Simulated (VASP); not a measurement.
The cell holds one TiN (rock salt) (100) slab, with vacuum along c, ions free to move until forces fall under 0.03 eV/Å, no reconstruction beyond this cell, dipole correction on.

```
CELL_PARAMETERS angstrom
      3.00460     0.00000     0.00000
      0.00000     3.00460     0.00000
      0.00000     0.00000    32.02891
ATOMIC_POSITIONS crystal
  Ti 0.00000 0.50000 0.27118
  Ti 0.50000 0.00000 0.33412
  Ti 0.00000 0.50000 0.40017
  Ti 0.50000 0.00000 0.46754
  Ti 0.00000 0.50000 0.53246
  Ti 0.50000 0.00000 0.59983
  Ti 0.00000 0.50000 0.66588
  Ti 0.50000 0.00000 0.72882
  N  0.00000 0.50000 0.33368
  N  0.50000 0.00000 0.26560
  N  0.00000 0.50000 0.46621
  N  0.50000 0.00000 0.40055
  N  0.00000 0.50000 0.59945
  N  0.50000 0.00000 0.53379
  N  0.00000 0.50000 0.73440
  N  0.50000 0.00000 0.66632
```

Level of theory: PBE GGA, VASP's PBE PAW potentials (set 64) (plane waves; VASP 6.6.1). Run with 450 eV cut-off, 9×9×1 Γ-centred mesh, first-order Methfessel-Paxton smearing of 0.10 eV, potentials Ti_sv N.

Slab and bulk use different k-meshes, so the surface energy is good to a few per cent at best.

Task: Predict its surface energy, work function, band gap (on the k-mesh).

Result: 
```yaml
surface_energy: 1.22 J/m²
work_function: 2.93 eV
band gap (on the k-mesh): none (metal, semimetal or under 0.01 eV)
```

The cell is a thin slab with vacuum, built from TiN (rock salt): (100) face.
